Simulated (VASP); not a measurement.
# Si (a cell with a defect) in VASP: single point with PBE

Aim: the single point of Si (a cell with a defect) with PBE.

All numbers are computed with VASP 6.6.1; they aren't measurements. Logs are shortened: lines on timing, memory, paths and dates and some standing lists are left out, and cuts for length are marked.

### Step 1. The cell of the first run

The cell holds a defect, 17 atoms: a = 7.679 Å, b = 7.679 Å, c = 7.679 Å, α = 60.00°, β = 60.00°, γ = 60.00°.

### Step 2. Single point, PBE

INCAR reads:

```
PREC = Accurate
ENCUT = 520
EDIFF = 1E-7
ISMEAR = 0
SIGMA = 0.02
LREAL = Auto
LASPH = T
NELM = 80
ALGO = Normal
ISIF = 2
LWAVE = F
LCHARG = T
GGA = PE
LELF = T
LVHAR = T
NBANDS = 48
```

KPOINTS reads:

```
regular mesh
0
Gamma
  2 2 2
```

POSCAR reads:

```
Si
1.0
    0.0000000000      5.4300000000      5.4300000000
    5.4300000000      0.0000000000      5.4300000000
    5.4300000000      5.4300000000      0.0000000000
Si
17
Direct
   -0.0022318600     -0.0021808471     -0.0108252302
    0.1461315838      0.1457735727      0.0619221915
    0.0196235727      0.0192154696      0.4414990792
    0.1152525783      0.1157266114      0.6174348987
   -0.0019587477      0.5147922652     -0.0109447514
    0.1099885820      0.6272627993      0.1351812155
   -0.0265953959      0.5095257827      0.5069543278
    0.1157825967      0.6509604972      0.6173639963
    0.5152015654     -0.0022032228     -0.0108142726
    0.6272208103      0.1102040516      0.1353079190
    0.5095720994     -0.0261988029      0.5070196133
    0.6515635359      0.1156788214      0.6174421731
    0.4790243094      0.4791965009      0.0626736648
    0.6274979742      0.6272395948      0.1351893186
    0.5100495396      0.5094946593      0.5069561694
    0.6055154696      0.6057499079      0.6831331492
    0.3128979742      0.3127263352      0.5614368324
```

Potentials or basis: VASP PAW PBE potentials, release 64 (Si).

The run is started by

```bash
> cat potpaw_PBE.64/Si/POTCAR > POTCAR
> mpirun -np 1 vasp_std > vasp.out
```

OUTCAR:

```text
PREC = Accurate
   ENCUT = 520
   EDIFF = 1E-7
   ISMEAR = 0
   LREAL = Auto
   LASPH = T
   NELM = 80
   ISIF = 2
   GGA = PE

 ion  position               nearest neighbor table
   1  0.998  0.998  0.989-  10 2.33   6 2.33   4 2.33   2 2.34
   2  0.146  0.146  0.062-   5 2.34   1 2.34   9 2.34   3 2.38  17 3.14
   3  0.020  0.019  0.441-  12 2.33   4 2.33   8 2.34   2 2.38
   4  0.115  0.116  0.617-   1 2.33   3 2.33  17 2.40   7 2.47  11 2.48
   5  0.998  0.515  0.989-  14 2.33   6 2.33   8 2.33   2 2.34
   6  0.110  0.627  0.135-   5 2.33   1 2.33   7 2.33  13 2.34
   7  0.973  0.510  0.507-   6 2.33  16 2.33  17 2.40   4 2.47   8 2.48
   8  0.116  0.651  0.617-   5 2.33   3 2.34  17 2.40   7 2.48  15 2.48
   9  0.515  0.998  0.989-  10 2.33  14 2.33  12 2.33   2 2.34
  10  0.627  0.110  0.135-   1 2.33   9 2.33  11 2.33  13 2.34
  11  0.510  0.974  0.507-  10 2.33  16 2.33  17 2.40  12 2.48   4 2.48
  12  0.652  0.116  0.617-   9 2.33   3 2.33  17 2.40  15 2.47  11 2.48
  13  0.479  0.479  0.063-  10 2.34  14 2.34   6 2.34  16 2.38  17 3.13
  14  0.627  0.627  0.135-   5 2.33   9 2.33  15 2.33  13 2.34
  15  0.510  0.509  0.507-  14 2.33  16 2.33  17 2.40  12 2.47   8 2.48
  16  0.606  0.606  0.683-   7 2.33  15 2.33  11 2.33  13 2.38
  17  0.313  0.313  0.561-  11 2.40   8 2.40   4 2.40  12 2.40  15 2.40   7 2.40  13 3.13   2 3.14

  LATTYP: Found a face centered cubic cell.
 ALAT       =    10.8600000000

  Lattice vectors:

 A1 = (   0.0000000000,   5.4300000000,   5.4300000000)
 A2 = (   5.4300000000,   0.0000000000,   5.4300000000)
 A3 = (   5.4300000000,   5.4300000000,   0.0000000000)

Analysis of symmetry for initial positions (statically):
=====================================================================
 Subroutine PRICEL returns:
 Original cell was already a primitive cell.

 Routine SETGRP: Setting up the symmetry group for a
 face centered cubic supercell.

 Subroutine GETGRP returns: Found  1 space group operations
 (whereof  1 operations were pure point group operations)
 out of a pool of 48 trial point group operations.

The static configuration has the point symmetry C_1 .

Analysis of symmetry for dynamics (positions and initial velocities):
=====================================================================
 Subroutine PRICEL returns:
 Original cell was already a primitive cell.

 Routine SETGRP: Setting up the symmetry group for a
 face centered cubic supercell.

 Subroutine GETGRP returns: Found  1 space group operations
 (whereof  1 operations were pure point group operations)
 out of a pool of 48 trial point group operations.

The dynamic configuration has the point symmetry C_1 .

 Subroutine INISYM returns: Found  1 space group operations
 (whereof  1 operations are pure point group operations),
 and found     1 'primitive' translations

----------------------------------------------------------------------------------------

                                     Primitive cell

  volume of cell :     320.2060

  direct lattice vectors                    reciprocal lattice vectors
     0.000000000  5.430000000  5.430000000    -0.092081031  0.092081031  0.092081031
     5.430000000  0.000000000  5.430000000     0.092081031 -0.092081031  0.092081031
     5.430000000  5.430000000  0.000000000     0.092081031  0.092081031 -0.092081031

  length of vectors
     7.679179644  7.679179644  7.679179644     0.159489025  0.159489025  0.159489025

  position of ions in fractional coordinates (direct lattice)
     0.997768140  0.997819153  0.989174770
     0.146131584  0.145773573  0.061922192
     0.019623573  0.019215470  0.441499079
     0.115252578  0.115726611  0.617434899
     0.998041252  0.514792265  0.989055249
     0.109988582  0.627262799  0.135181215
[... 9 lines left out ...]
     0.605515470  0.605749908  0.683133149
     0.312897974  0.312726335  0.561436832

  ion indices of the primitive-cell ions
   primitive index   ion index
                 1           1
                 2           2
                 3           3
                 4           4
                 5           5
                 6           6
[... 9 lines left out ...]
                16          16
                17          17

----------------------------------------------------------------------------------------

 KPOINTS: regular mesh

Automatic generation of k-mesh.
 Grid dimensions read from file:
 generate k-points for:    2    2    2

 Generating k-lattice:

  Cartesian coordinates                     Fractional coordinates (reciprocal lattice)
    -0.046040516  0.046040516  0.046040516     0.500000000  0.000000000  0.000000000
     0.046040516 -0.046040516  0.046040516     0.000000000  0.500000000  0.000000000
     0.046040516  0.046040516 -0.046040516     0.000000000  0.000000000  0.500000000

  Length of vectors
     0.079744512  0.079744512  0.079744512

  Shift w.r.t. Gamma in fractional coordinates (k-lattice)
     0.000000000  0.000000000  0.000000000

 Subroutine IBZKPT returns following result:
 ===========================================

 Found      8 irreducible k-points:

 Following reciprocal coordinates:
            Coordinates               Weight
  0.000000  0.000000  0.000000      1.000000
  0.500000  0.000000  0.000000      1.000000
  0.000000  0.500000  0.000000      1.000000
  0.000000  0.000000  0.500000      1.000000
  0.500000  0.500000  0.500000      1.000000
  0.500000  0.500000  0.000000      1.000000
  0.000000  0.500000  0.500000      1.000000
  0.500000  0.000000  0.500000      1.000000
   k-points           NKPTS =      8   k-points in BZ     NKDIM =      8   number of bands    NBANDS=     48
   number of dos      NEDOS =    301   number of ions     NIONS =     17
   total plane-waves  NPLWV = 216000
   dimension x,y,z NGX =    60 NGY =   60 NGZ =   60
   dimension x,y,z NGXF=   120 NGYF=  120 NGZF=  120
   ions per type =              17
   NGX,Y,Z   is equivalent  to a cutoff of  12.99, 12.99, 12.99 a.u.
   NGXF,Y,Z  is equivalent  to a cutoff of  25.98, 25.98, 25.98 a.u.
 SYSTEM =  unknown system
   PREC   = accura    normal or accurate (medium, high low for compatibility)
   ISTART =      0    job   : 0-new  1-cont  2-samecut
   ICHARG =      2    charge: 1-file 2-atom 10-const
   ISPIN  =      1    spin polarized calculation?
   LNONCOLLINEAR =      F non collinear calculations
   LSORBIT =      F    spin-orbit coupling
   LASPH  =      T    aspherical Exc in radial PAW
   ENCUT  =  520.0 eV  38.22 Ry    6.18 a.u.  14.28 14.28 14.28*2*pi/ulx,y,z
   NELM   =     80;   NELMIN=  2; NELMDL= -5     # of ELM steps
   EDIFF  = 0.1E-06   stopping-criterion for ELM
   LREAL  =      T    real-space projection
   EDIFFG = 0.1E-05   stopping-criterion for IOM
   NSW    =      0    number of steps for IOM
   IBRION =     -1    ionic relax: 0-MD 1-quasi-New 2-CG
   NFREE  =      0    steps in history (QN), initial steepest desc. (CG)
   ISIF   =      2    stress and relaxation
   ISYM   =      2    0-nonsym 1-usesym 2-fastsym
   POTIM  = 0.5000    time-step for ionic-motion
   TEBEG  =    0.0;   TEEND  =   0.0 temperature during run
   PSTRESS=    0.0 pullay stress
   NELECT =      68.0000    total number of electrons
   NUPDOWN=      -1.0000    fix difference up-down
   EMIN   =  10.00;   EMAX   =-10.00  energy-range for DOS
   EFERMI =   0.00;   METHOD = LEGACY
   ISMEAR =     0;   SIGMA  =   0.02  broadening in eV -4-tet -1-fermi 0-gaus
   EFERMI_NEDOS =   21; number of points for ismear=-14 and -15
   IALGO  =     38    algorithm
   IMIX   =      4    mixing-type and parameters
     AMIX     =   0.40;   BMIX     =  1.00
     AMIX_MAG =   1.60;   BMIX_MAG =  1.00
  volume/ion in A,a.u.               =      18.84       127.11
  Fermi-wavevector in a.u.,A,eV,Ry     =   0.976715  1.845724 12.979587  0.953973
  Thomas-Fermi vector in A             =   2.107356
   LORBIT       =      0    0 simple, 1 ext, 2 COOP (PROOUT), +10 PAW based schemes
   GGA     = PE    functional components
   LHFCALC =     F    Hartree Fock is set to
   AEXX    =    0.0000 exact exchange contribution
   IVDW    =     0    specifies the selected vdW correction
   LEPSILON=     F    determine dielectric tensor
   LRPA    =     F    only Hartree local field effects (RPA)
 non-spin polarized calculation
 Gauss-broadening in eV      SIGMA  =   0.02
  energy-cutoff  :      520.00
  volume of cell :      320.21
 maximum number of plane-waves:      8646
 NGX is ok and might be reduce to    60
   NGX = 29   NGY = 29   NGZ = 29

 number of electron      68.0000000 magnetization

 Free energy of the ion-electron system (eV)
  ---------------------------------------------------
  ext. energy  EPLUGINS =         0.00000000
  ---------------------------------------------------
  free energy    TOTEN  =       -87.68263732 eV

  energy without entropy =      -87.68258131  energy(sigma->0) =      -87.68260931

 E-fermi :   6.6912     XC(G=0):  -9.6936

 val. band max:        6.6515181407   @ k =   0.0000   0.0000   0.5000
 cond. band min:       6.7313202388   @ k =   0.0000   0.0000   0.0000
 fundamental gap:      0.0798020981
 Fermi energy:         6.6911851749

 k-point     1 :       0.0000    0.0000    0.0000
  band No.  band energies     occupation
      1      -6.2110      2.00000
      2      -3.8650      2.00000
      3      -3.6340      2.00000
      4      -3.6324      2.00000
      5      -3.3618      2.00000
      6      -2.5165      2.00000
[... 38 lines left out ...]
     45       8.7308      0.00000
     46       8.8398      0.00000

 k-point     2 :       0.5000    0.0000    0.0000
  band No.  band energies     occupation
      1      -5.7309      2.00000
      2      -5.0003      2.00000
      3      -3.5686      2.00000
      4      -3.4418      2.00000
      5      -3.1835      2.00000
      6      -3.0131      2.00000
[... 38 lines left out ...]
     45       9.5328      0.00000
     46      10.1231      0.00000

 k-point     3 :       0.0000    0.5000    0.0000
  band No.  band energies     occupation
      1      -5.7320      2.00000
      2      -4.9979      2.00000
      3      -3.5685      2.00000
      4      -3.4433      2.00000
      5      -3.1826      2.00000
      6      -3.0153      2.00000
[... 38 lines left out ...]
     45       9.5326      0.00000
     46      10.1222      0.00000

 k-point     4 :       0.0000    0.0000    0.5000
  band No.  band energies     occupation
      1      -5.8122      2.00000
      2      -4.8617      2.00000
      3      -3.4082      2.00000
      4      -3.4054      2.00000
      5      -3.3316      2.00000
      6      -2.9810      2.00000
[... 38 lines left out ...]
     45       9.8175      0.00000
     46      10.1449      0.00000

 k-point     5 :       0.5000    0.5000    0.5000
  band No.  band energies     occupation
      1      -5.7310      2.00000
      2      -5.0001      2.00000
      3      -3.5686      2.00000
      4      -3.4420      2.00000
      5      -3.1834      2.00000
      6      -3.0132      2.00000
[... 38 lines left out ...]
     45       9.5328      0.00000
     46      10.1229      0.00000

 k-point     6 :       0.5000    0.5000    0.0000
  band No.  band energies     occupation
      1      -5.6025      2.00000
      2      -4.6948      2.00000
      3      -4.0709      2.00000
      4      -3.8803      2.00000
      5      -3.7852      2.00000
      6      -3.5907      2.00000
[... 38 lines left out ...]
     45      10.3837      0.00000
     46      10.4230      0.00000

 k-point     7 :       0.0000    0.5000    0.5000
  band No.  band energies     occupation
      1      -5.6031      2.00000
      2      -4.6930      2.00000
      3      -4.0712      2.00000
      4      -3.8808      2.00000
      5      -3.7840      2.00000
      6      -3.5923      2.00000
[... 38 lines left out ...]
     45      10.3826      0.00000
     46      10.4238      0.00000

 k-point     8 :       0.5000    0.0000    0.5000
  band No.  band energies     occupation
      1      -5.6024      2.00000
      2      -4.6949      2.00000
      3      -4.0708      2.00000
      4      -3.8802      2.00000
      5      -3.7853      2.00000
      6      -3.5906      2.00000
[... 38 lines left out ...]
     45      10.3838      0.00000
     46      10.4229      0.00000
 [bands above 46 left out]

------------------------ aborting loop because EDIFF is reached ----------------------------------------

  FORCE on cell =-STRESS in cart. coord.  units (eV):
  Direction    XX          YY          ZZ          XY          YZ          ZX
  --------------------------------------------------------------------------------------
  -------------------------------------------------------------------------------------
  Total        9.1790559      9.0985845      9.1041572     -0.8367073      0.7797273      0.8407645
  in kB       45.9281669     45.5255215     45.5534052     -4.1865341      3.9014299      4.2068347
  external PRESSURE =      45.6690312 kB  Pullay stress =       0.0000000 kB

 VOLUME and BASIS-vectors are now :
 -----------------------------------------------------------------------------
  energy-cutoff  :      520.00
  volume of cell :      320.21
      direct lattice vectors                 reciprocal lattice vectors
     0.000000000  5.430000000  5.430000000    -0.092081031  0.092081031  0.092081031
     5.430000000  0.000000000  5.430000000     0.092081031 -0.092081031  0.092081031
     5.430000000  5.430000000  0.000000000     0.092081031  0.092081031 -0.092081031

 POSITION                                       TOTAL-FORCE (eV/Angst)
 -----------------------------------------------------------------------------------
     10.78938     10.78910     10.83604        -0.001620     -0.001549      0.000293
      1.12779      1.12973      1.58504         0.001368      0.002793     -0.002584
      2.50168      2.50390      0.21090        -0.002786      0.004275     -0.003937
      3.98107      3.97849      1.25422        -0.003204      0.013899      0.008041
      8.16589     10.78993      8.21469         0.004098     -0.001776      0.001983
      4.14007      1.33127      4.00328         0.003342     -0.001653     -0.002503
[... 9 lines left out ...]
      6.99864      6.99736      6.57717         0.001633     -0.002484      0.002476
      4.74671      4.74764      3.39714         0.001816     -0.001306      0.000696
 -----------------------------------------------------------------------------------
    total drift:                               -0.000359     -0.001405      0.002393

  FREE ENERGIE OF THE ION-ELECTRON SYSTEM (eV)
  ---------------------------------------------------
  free  energy   TOTEN  =       -87.6826373158 eV

  energy  without entropy=      -87.6825813073  energy(sigma->0) =      -87.68260931
```

Wall time 3.9 min (1 thread of Intel Xeon Platinum 8175M at 2.50GHz (Skylake/Cascade Lake), shared host); peak memory 0.47 GiB.

What came out:

| Item | Value |
| --- | --- |
| Free energy | -87.6826 eV |
| Pressure | 4.6 GPa |
| Largest force | 0.022 eV/Å |
| Band gap on the k mesh | 0.08 eV |

Forces on the atoms (eV/Å):
```
Si  -0.002 -0.002  0.000
Si   0.001  0.003 -0.003
Si  -0.003  0.004 -0.004
Si  -0.003  0.014  0.008
Si   0.004 -0.002  0.002
Si   0.003 -0.002 -0.003
Si  -0.002  0.012  0.018
Si   0.003 -0.005  0.006
Si  -0.002 -0.001  0.001
Si  -0.007  0.003 -0.003
Si   0.000  0.001 -0.002
Si  -0.002 -0.009 -0.014
Si   0.003  0.002 -0.002
Si   0.003  0.002  0.002
Si  -0.001 -0.018 -0.011
Si   0.002 -0.002  0.002
Si   0.002 -0.001  0.001
```

Levels at points of the mesh, in eV from the valence-band top:
```csv
k point,band 31,band 32,band 33,band 34,band 35,band 36,band 37,band 38
"(0.00, 0.00, 0.00)",-1.18,-0.58,-0.57,-0.39,0.08,0.09,0.41,0.41
"(0.50, 0.00, 0.00)",-1.28,-1.24,-0.72,-0.22,0.39,0.74,1.05,1.24
"(0.00, 0.50, 0.00)",-1.28,-1.24,-0.72,-0.22,0.39,0.74,1.06,1.24
"(0.00, 0.00, 0.50)",-1.28,-1.15,-1.15,0.00,0.52,0.53,1.36,1.36
"(0.50, 0.50, 0.50)",-1.28,-1.24,-0.72,-0.22,0.39,0.74,1.05,1.24
"(0.50, 0.50, 0.00)",-1.74,-1.59,-0.30,-0.16,0.60,1.57,1.60,1.74
"(0.00, 0.50, 0.50)",-1.74,-1.60,-0.31,-0.16,0.60,1.57,1.59,1.74
"(0.50, 0.00, 0.50)",-1.74,-1.59,-0.30,-0.16,0.60,1.57,1.60,1.74
```

Caveat: the k points lie up to 0.50 Å⁻¹ apart.
